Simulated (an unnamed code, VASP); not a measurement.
# Si7Ge in two plane-wave programs

Aim: how closely do two programs agree when they are given the same cell, functional and k mesh? The cell is invented: Ordered cell of the SiGe line on the Si structure. It may not be a known or stable phase.

Main program and level: unnamed code; plane waves, with VASP 6.6.1 beside it; single point at PBEsol and single point at LDA.

### Step 1. The structure

It takes space group P-43m (No. 215, cubic). Conventional cell: a = 5.460 Å, b = 5.460 Å, c = 5.460 Å, α = 90.00°, β = 90.00°, γ = 90.00°. Nearest to Ge lie 4 Si at 2.36 Å. Nearest to Si lie 3 Si at 2.36 Å and 1 Ge at 2.36 Å. Nearest to Si lie 4 Si at 2.36 Å. Ordered cell of the SiGe line on the Si structure. Farther neighbours are not listed.

Structure file:

```xyz
8
Lattice="5.4604 0.0000 0.0000 0.0000 5.4604 0.0000 0.0000 0.0000 5.4604" Properties=species:S:1:pos:R:3 pbc="T T T"
Ge    2.7302    0.0000    2.7302
Si    1.3651    1.3651    1.3651
Si    2.7302    2.7302    0.0000
Si    1.3651    4.0953    4.0953
Si    0.0000    0.0000    0.0000
Si    4.0953    1.3651    4.0953
Si    0.0000    2.7302    2.7302
Si    4.0953    4.0953    1.3651
```

### Step 2. VASP: single point, PBEsol

A single point gives forces, pressure and levels at one fixed geometry, so differences don't come from the geometry; what else differs is listed under the comparison.

Lines of VASP's logs that name or quote its potential files are left out.

The input, INCAR:

```
SYSTEM = Si7Ge
PREC = Accurate
ENCUT = 410
EDIFF = 1E-05
NELM = 100
ISMEAR = 0
SIGMA = 0.05
LREAL = .FALSE.
ALGO = Normal
GGA = PS
NBANDS = 29
LORBIT = 11
LWAVE = .FALSE.
LCHARG = .FALSE.
KPAR = 8
NCORE = 2
```

The input, POSCAR:

```
Si7Ge
1.0
    5.4603591000      0.0000000000      0.0000000000
    0.0000000000      5.4603591000      0.0000000000
    0.0000000000      0.0000000000      5.4603591000
Ge Si
1 7
Direct
    0.5000000000      0.0000000000      0.5000000000
    0.2500000000      0.2500000000      0.2500000000
    0.5000000000      0.5000000000      0.0000000000
    0.2500000000      0.7500000000      0.7500000000
    0.0000000000      0.0000000000      0.0000000000
    0.7500000000      0.2500000000      0.7500000000
    0.0000000000      0.5000000000      0.5000000000
    0.7500000000      0.7500000000      0.2500000000
```

The input, KPOINTS:

```
Automatic mesh
0
Gamma
4 4 4
0 0 0
```

PAW data sets: Ge_d and Si (PBE family, release 64).

The run is started by

```console
$ mpirun -np 16 vasp_std
```

Numbers of over 12 decimals in the logs are rounded to 6 here.

What it wrote:

```text
[banner, memory and clock lines left out]
running   16 mpi-ranks, on    1 nodes
 distrk:  each k-point on    2 cores,    8 groups
 distr:  one band on    2 cores,    1 groups

 POSCAR found type information on POSCAR GeSi
 POSCAR found :  2 types and       8 ions
|                                                                             |
|               ----> ADVICE to this user running VASP <----                  |
|                                                                             |
|     You enforced a specific xc type in the INCAR file but a different       |
|     [... a line on the potential file left out ...]
|     I HOPE YOU KNOW WHAT YOU ARE DOING!                                     |
|                                                                             |

 LDA part: xc-table for (Slater+PW92), standard interpolation
 POSCAR, INCAR and KPOINTS ok, starting setup
 FFT: planning ... GRIDC
 FFT: planning ... GRID_SOFT
 FFT: planning ... GRID
 WAVECAR not read
 entering main loop
       N       E                     dE             d eps       ncg     rms          rms(c)
DAV:   1     0.209432505968E+03    0.20943E+03   -0.15564E+04   711   0.162E+03
DAV:   2    -0.144654329132E+02   -0.22390E+03   -0.21137E+03   648   0.404E+02
DAV:   3    -0.446647201159E+02   -0.30199E+02   -0.29166E+02   703   0.100E+02
DAV:   4    -0.459104040207E+02   -0.12457E+01   -0.12403E+01   752   0.226E+01
DAV:   5    -0.459411628044E+02   -0.30759E-01   -0.30747E-01   802   0.377E+00    0.949E+00
DAV:   6    -0.453572305279E+02    0.58393E+00   -0.28048E-01   678   0.254E+00    0.567E+00
DAV:   7    -0.450862443175E+02    0.27099E+00   -0.53225E-01   656   0.312E+00    0.345E-01
DAV:   8    -0.450888781881E+02   -0.26339E-02   -0.34732E-02   736   0.149E+00    0.149E-01
DAV:   9    -0.450893063997E+02   -0.42821E-03   -0.15495E-03   759   0.304E-01    0.108E-01
DAV:  10    -0.450893875655E+02   -0.81166E-04   -0.18295E-04   704   0.649E-02    0.385E-02
DAV:  11    -0.450894050979E+02   -0.17532E-04   -0.37571E-05   671   0.461E-02    0.458E-03
DAV:  12    -0.450894056097E+02   -0.51182E-06   -0.29415E-06   440   0.102E-02
   1 F= -.45089406E+02 E0= -.45089406E+02  d E =-.249664E-09
```

From OUTCAR (step 2):

```text
ion  position               nearest neighbor table
   1  0.500  0.000  0.500-   2 2.36   4 2.36   6 2.36   8 2.36
   2  0.250  0.250  0.250-   1 2.36   3 2.36   5 2.36   7 2.36
   3  0.500  0.500  0.000-   2 2.36   4 2.36   6 2.36   8 2.36
   4  0.250  0.750  0.750-   1 2.36   3 2.36   5 2.36   7 2.36
   5  0.000  0.000  0.000-   2 2.36   4 2.36   6 2.36   8 2.36
   6  0.750  0.250  0.750-   1 2.36   3 2.36   5 2.36   7 2.36
   7  0.000  0.500  0.500-   2 2.36   4 2.36   6 2.36   8 2.36
   8  0.750  0.750  0.250-   1 2.36   3 2.36   5 2.36   7 2.36

  LATTYP: Found a simple cubic cell.
 ALAT       =     5.4603591000

 Subroutine GETGRP returns: Found 24 space group operations
 (whereof  8 operations were pure point group operations)

The static configuration has the point symmetry D_2d.
 The point group associated with its full space group is T_d .

 Found     10 irreducible k-points:

   k-points           NKPTS =     10   k-points in BZ     NKDIM =     10   number of bands    NBANDS=     29

   dimension x,y,z NGX =    36 NGY =   36 NGZ =   36
   dimension x,y,z NGXF=    72 NGYF=   72 NGZF=   72

   ENCUT  =  410.0 eV  30.13 Ry    5.49 a.u.   9.02  9.02  9.02*2*pi/ulx,y,z

   NELECT =      42.0000    total number of electrons

 k-points in reciprocal lattice and weights: Automatic mesh
   0.00000000  0.00000000  0.00000000       0.016
   0.25000000  0.00000000  0.00000000       0.094
   0.50000000  0.00000000  0.00000000       0.047
   0.25000000  0.25000000  0.00000000       0.188
   0.50000000  0.25000000  0.00000000       0.188
   0.50000000  0.50000000  0.00000000       0.047
   0.25000000  0.25000000  0.25000000       0.125
   0.50000000  0.25000000  0.25000000       0.188
   0.50000000  0.50000000  0.25000000       0.094
   0.50000000  0.50000000  0.50000000       0.016

 average (electrostatic) potential at core
       1 -72.8748       2 -83.2901       3 -83.2267       4 -83.2901       5 -83.2267
       6 -83.2901       7 -83.2267       8 -83.2901

 E-fermi :   5.8594

 k-point     1 :       0.0000    0.0000    0.0000
  band No.  band energies     occupation
    ...
     17       2.7580      2.00000
     18       2.7580      2.00000
     19       5.6580      2.00000
     20       5.6580      2.00000
     21       5.6580      2.00000
     22       6.0533      0.00000
     23       6.3154      0.00000
     24       6.3154      0.00000
     25       6.3154      0.00000
     26       6.3167      0.00000
    ...

 k-point     2 :       0.2500    0.0000    0.0000
  band No.  band energies     occupation
    ...
     17       3.0049      2.00000
     18       3.0049      2.00000
     19       4.2310      2.00000
     20       4.8345      2.00000
     21       4.8345      2.00000
     22       6.1599      0.00000
     23       7.0919      0.00000
     24       7.4576      0.00000
     25       7.5590      0.00000
     26       7.5783      0.00000
    ...

 k-point     3 :       0.5000    0.0000    0.0000
  band No.  band energies     occupation
    ...
     17       2.1079      2.00000
     18       3.7075      2.00000
     19       3.7075      2.00000
     20       3.7583      2.00000
     21       3.7583      2.00000
     22       6.6193      0.00000
     23       6.7479      0.00000
     24       8.6772      0.00000
     25       8.6843      0.00000
     26       9.8341      0.00000
    ...

  Total       -0.0322887     -0.0322887     -0.0322887     -0.0000000      0.0000000      0.0000000
  in kB       -0.3177589     -0.3177589     -0.3177589     -0.0000000      0.0000000      0.0000000
  external PRESSURE =      -0.3177589 kB  Pullay stress =       0.0000000 kB

  energy-cutoff  :      410.00
  volume of cell :      162.80
      direct lattice vectors                 reciprocal lattice vectors
     5.460359100  0.000000000  0.000000000     0.183138138  0.000000000  0.000000000
     0.000000000  5.460359100  0.000000000     0.000000000  0.183138138  0.000000000
     0.000000000  0.000000000  5.460359100     0.000000000  0.000000000  0.183138138

 POSITION                                       TOTAL-FORCE (eV/Angst)
 -----------------------------------------------------------------------------------
      2.73018      0.00000      2.73018         0.000000      0.000000     -0.000000
      1.36509      1.36509      1.36509        -0.232117      0.232117     -0.232117
      2.73018      2.73018      0.00000        -0.000000      0.000000     -0.000000
      1.36509      4.09527      4.09527        -0.232117     -0.232117      0.232117
      0.00000      0.00000      0.00000        -0.000000      0.000000     -0.000000
      4.09527      1.36509      4.09527         0.232117      0.232117      0.232117
      0.00000      2.73018      2.73018        -0.000000      0.000000     -0.000000
      4.09527      4.09527      1.36509         0.232117     -0.232117     -0.232117
 -----------------------------------------------------------------------------------
    total drift:                                0.000000      0.000000      0.000000

  FREE ENERGIE OF THE ION-ELECTRON SYSTEM (eV)
  ---------------------------------------------------
  free  energy   TOTEN  =       -45.0894056097 eV

  energy  without entropy=      -45.0894056095  energy(sigma->0) =      -45.08940561

 total charge
# of ion       s       p       d       tot
------------------------------------------
    1        1.110   1.392  10.035  12.537
    2        0.754   0.925   0.000   1.679
    3        0.752   0.929   0.000   1.681
    4        0.754   0.925   0.000   1.679
    5        0.752   0.929   0.000   1.681
    6        0.754   0.925   0.000   1.679
    7        0.752   0.929   0.000   1.681
    8        0.754   0.925   0.000   1.679
--------------------------------------------------
tot          6.378   7.882  10.035  24.295

[... 3 further parts left out ...]
```

The run ends at a pressure of -0.03 GPa, with forces up to 0.40 eV/Å.

### Step 3. The unnamed code: single point, PBEsol

The unnamed code runs on its default PAW (the set named soft_2) files.

The same cell, functional, mesh and smearing now go to the unnamed code, which takes its cutoff from its data sets.

The input, input.yaml:

```yaml
crystal:
  lattice:
    - [5.4603591, 0.0, 0.0]
    - [0.0, 5.4603591, 0.0]
    - [0.0, 0.0, 5.4603591]
  atoms:
    - { symbol: Ge, position: [0.5, 0.0, 0.5] }
    - { symbol: Si, position: [0.25, 0.25, 0.25] }
    - { symbol: Si, position: [0.5, 0.5, 0.0] }
    - { symbol: Si, position: [0.25, 0.75, 0.75] }
    - { symbol: Si, position: [0.0, 0.0, 0.0] }
    - { symbol: Si, position: [0.75, 0.25, 0.75] }
    - { symbol: Si, position: [0.0, 0.5, 0.5] }
    - { symbol: Si, position: [0.75, 0.75, 0.25] }
hamiltonian:
  xc: pbesol
  pseudopotentials: { kind: paw }
kpoints:
  mp_grid: { grid: [4, 4, 4] }
scf:
  occupations: { method: gaussian, width: 0.05 }
  n_extra_bands: 6
output:
  forces: true
  stress: true
  eigenvalues: true
```

The run is started by

```console
$ dft run input.yaml --threads 4 --pin off --max-ram 9216MiB --backend cpu --events-out ev --progress --plain --runs-dir out
```

What it wrote:

```text
scf.n_extra_bands = 6 over 21 filled bands (N_el = 42.0): the run solves 27 bands
Engine: dft, aarch64-unknown-linux-gnu
Pseudopotentials: kind: paw
Pseudopotential: Ge, paw, valence charge 14, recommended cutoff 420 eV (normal), Ge.paw
Pseudopotential: Si, paw, valence charge 4, recommended cutoff 420 eV (normal), Si.paw
Functional definition: PBEsol
  exchange = pbesol_x
  correlation = pbesol_c
Crystal: 8 atoms, lattice volume = 162.803 Å³
Basis set: ecut = 420 eV, 3191 PW (Γ), exchange–correlation on 80×80×80 points (8 copies of the dense FFT grid, shifted against one another)
Bands: 27, of which v1, the nominal top of the filled ones, is band 21 counted from 1 (20 counted from 0)
Symmetry: 24 space group operations
Space group: P-43m (ITA 215), of the structure as read, at distance tolerance 5.5e-5 Å
k-points: 10 of 64 (time reversal used)
Non-local potential: Ge, projectors of the file, l = 0: 2, l = 1: 2, l = 2: 3, l = 3: 1
Non-local potential: Si, projectors of the file, l = 0: 2, l = 1: 2, l = 2: 2
PAW form: soft (Blöchl's): semilocal exchange-correlation on the pseudo side does not see the compensation charge
PAW frozen core: Ge, regenerated for the run's functional, and the local potential with it (the file was generated under x = pbe(κ = 0.804, μ = 0.219515), c = pbe(β = 0.066725))
PAW frozen core: Si, regenerated for the run's functional, and the local potential with it (the file was generated under x = pbe(κ = 0.804, μ = 0.219515), c = pbe(β = 0.066725))
PAW one-centre angular grid: Ge, 590 points (default); XC on 64 Gauss nodes
PAW one-centre angular grid: Si, 110 points (default); XC on 64 Gauss nodes
Initial density: superposition of atomic densities (neutral atoms: chi_scale 0, normalization atom), corrected by the library's trained network
Initial wavefunctions: pseudopotential atomic-orbital guess
Functional: x = pbesol(κ = 0.804, μ = 0.123457), c = pbesol(β = 0.046)
SCF iter   1: F=—  HF=-8603.865702 eV  |F-HF|=—  |Δ(HF+E_count)|=         —  Δρ=2.72e-3  dr2=1.48e-2  ethr=1.77e-3  ⟨swp⟩=6.6  Hψ=1379  notcnv=0
preconditioner: auto → Resta (q_TF=auto, 2.177 Å⁻¹)  ε∞=5.7  [insulator: Δε(μ)=0.382 eV  Ē_g=7.591 eV  σ=0.050 eV  W_gap=1.00  n_scr=26 (ndim 8)  ℏωp=16.5 eV  f_vac=0.000  D(μ)=0.00/eV (n_scr^D=0)  ε∞_Penn≈5.7]
SCF iter   2: F=—  HF=-8603.862997 eV  |F-HF|=—  |Δ(HF+E_count)|=   2.71e-3  Δρ=1.59e-3  dr2=5.10e-3  ethr=3.53e-5  ⟨swp⟩=1.4  Hψ=379  notcnv=0
SCF iter   3: F=—  HF=-8603.862420 eV  |F-HF|=—  |Δ(HF+E_count)|=   5.77e-4  Δρ=5.09e-4  dr2=2.49e-4  ethr=1.21e-5  ⟨swp⟩=2.1  Hψ=447  notcnv=0
SCF iter   4: F=—  HF=-8603.862171 eV  |F-HF|=—  |Δ(HF+E_count)|=   2.49e-4  Δρ=2.08e-4  dr2=6.19e-5  ethr=5.92e-7  ⟨swp⟩=2.0  Hψ=461  notcnv=0
SCF iter   5: F=—  HF=-8603.862101 eV  |F-HF|=—  |Δ(HF+E_count)|=   7.04e-5  Δρ=8.90e-5  dr2=7.35e-6  ethr=1.47e-7  ⟨swp⟩=2.1  Hψ=415  notcnv=0
SCF iter   6: F=—  HF=-8603.862096 eV  |F-HF|=—  |Δ(HF+E_count)|=   4.54e-6  Δρ=2.01e-5  dr2=4.21e-7  ethr=1.75e-8  ⟨swp⟩=2.1  Hψ=458  notcnv=0
SCF iter   7: F=-8603.862096 eV  HF=-8603.862096 eV  |F-HF|=3.69e-8  |Δ(HF+E_count)|=   7.97e-8  Δρ=5.42e-6  dr2=2.14e-8  ethr=2.38e-10  ⟨swp⟩=8.7  Hψ=1273  notcnv=0
SCF 1 converged in 7 iterations: F = -8603.862096 eV  dr2 = 2.14e-8
  greatest PAW one-centre occupation: 0.998 electrons in one spin orbital (limit 2), on the Ge atom at site 0 (counted from 0), in its partial waves of l = 2
SCF converged after 7 iterations
Free energy (F): -8603.862096 eV
Harris-Foulkes:  -8603.862096 eV  (|F-HF|=3.69e-8)
Internal energy: -8603.862096 eV  (E = F + TS)
E sigma→0 (E₀):  -8603.862096 eV
Fermi energy:    6.696295 eV
--- Per-component energies (eV) ---
  E_band       = -134.297025
  E_kinetic    = 393.475682
  E_local      = -3233.508387  (includes V_loc(G=0)·N_el)
  E_nonlocal   = 602.911075
  E_hartree    = 1413.562586
  E_xc         = -457.674234
  E_vxc        = -392.522677  (∫ρ·V_xc dr)
  E_paw        = -5472.264460  (= ΣΔE_a)
  E_vpaw       = -331.787398  (= ΣTr[D̂ρ^β])
  E_aug_tail   = 0.000289  (compensation charges beyond the density's cutoff)
  E_ewald      = -1851.503508
  E_core_change = 1.138861  (= ΣΔE_core)
  E_smearing   = -0.000000  (= −TS)
  E_closure    = -0.000000  (closes the sum)
  Σ components = -8603.862096   (vs F -8603.862096, Δ=0.00e0)
--- Forces (eV/Å), atoms counted from 1 ---
  atom   1  Ge    -0.00000000     0.00000000     0.00000000
  atom   2  Si    -0.23853216     0.23853216    -0.23853216
  atom   3  Si    -0.00000000    -0.00000000     0.00000000
  atom   4  Si    -0.23853216    -0.23853216     0.23853216
  atom   5  Si    -0.00000000     0.00000000     0.00000000
  atom   6  Si     0.23853216     0.23853216     0.23853216
  atom   7  Si    -0.00000000     0.00000000    -0.00000000
  atom   8  Si     0.23853216    -0.23853216    -0.23853216
  max |Σ_I F_I| component: 1.11e-16 eV/Å
--- Stress (GPa, compression-positive) ---
       -0.031019      -0.000000       0.000000
        0.000000      -0.031019      -0.000000
        0.000000      -0.000000      -0.031019
  P = ⅓ Tr σ = -0.0310 GPa (-0.310 kbar)
--- Band table (eV; the first three rows and the last of 10) ---
  k-point 0: bands = [... 17 lower, 3.5951, 6.4929, 6.4929, 6.4929, 6.8930, 7.1527, 7.1527, 7.1527, ... 2 higher]
  k-point 1: bands = [... 17 lower, 3.8415, 5.0638, 5.6701, 5.6701, 6.9975, 7.9298, 8.2951, 8.3951, ... 2 higher]
  k-point 2: bands = [... 17 lower, 4.5436, 4.5436, 4.5947, 4.5947, 7.4570, 7.5835, 9.5130, 9.5194, ... 2 higher]
  k-point 9: bands = [... 17 lower, 5.2557, 5.3031, 5.3031, 5.3031, 7.4642, 7.9069, 7.9069, 7.9069, ... 2 higher]
```

Run time: 2.3 s. Hardware: 4 threads of Arm Neoverse N1, shared host; peak memory 0.41 GiB; 8.1 s of CPU time.

The run ends at a pressure of -0.03 GPa, with forces up to 0.41 eV/Å.

### Step 4. Side by side

Known differences besides the potentials themselves: the cutoff is 420 eV in the unnamed code and 410 eV in VASP; the unnamed code makes its cores anew for this functional, VASP keeps those of its PBE data sets; VASP leaves aspherical gradient terms in its spheres out (LASPH is not set), the unnamed code keeps them. Total energies have different zeros and are not compared.

The two programs side by side:

```
              quantity  unnamed  VASP  difference
        pressure (GPa)   -0.03  -0.03        0.00
gap on the k mesh (eV)   0.400  0.395      +0.005
```

Forces (eV/Å; atoms numbered as in POSCAR):

```
atom        unnamed x, y, z           VASP x, y, z
 Ge1    0.000, 0.000, 0.000    0.000, 0.000, 0.000
 Si2  -0.239, 0.239, -0.239  -0.232, 0.232, -0.232
 Si3    0.000, 0.000, 0.000    0.000, 0.000, 0.000
 Si4  -0.239, -0.239, 0.239  -0.232, -0.232, 0.232
 Si5    0.000, 0.000, 0.000    0.000, 0.000, 0.000
 Si6    0.239, 0.239, 0.239    0.232, 0.232, 0.232
 Si7    0.000, 0.000, 0.000    0.000, 0.000, 0.000
 Si8  0.239, -0.239, -0.239  0.232, -0.232, -0.232
```

The forces differ by 4.5 meV/Å r.m.s., which is 2.8 % of the r.m.s. force of 0.16 eV/Å (both taken over all components). A gap on the mesh is an upper bound, since the band edges may lie between its points. The unnamed code's pressure holds a Pulay correction of 0.03 GPa; VASP's holds none.

### Step 5. Further runs

Further runs change the set-up of one program: the unnamed code's method, potentials or start, or VASP's data sets, cutoff or form of LDA. The table gives the unnamed code less VASP for each quantity, since a change that brings one quantity closer may part another.

```
                              run  r.m.s. force difference (meV/Å)  pressure (GPa)  gap on the k mesh (eV)
                         as above                              4.5          7.6e-4                  0.0048
The unnamed code's all-electron LAPW method                              4.7          -0.047                  0.0085
```

The further unnamed-code run took 37 s on 4 threads of Arm Neoverse N1, shared host.

(Continued in part 2 of 2.)

[Lines on the potential files, build, host, timing and source positions are cut from VASP's logs without a mark.]

[Logs are printed without paths, hosts, clocks, repeated set-up lines and the standing remarks that a program may print on its own settings, such as how far it seeks lower states.]

[Hosts, paths, dates, database ids (printed as entryN), source tags and the programs' standing remarks are cut or masked in the printed files.]
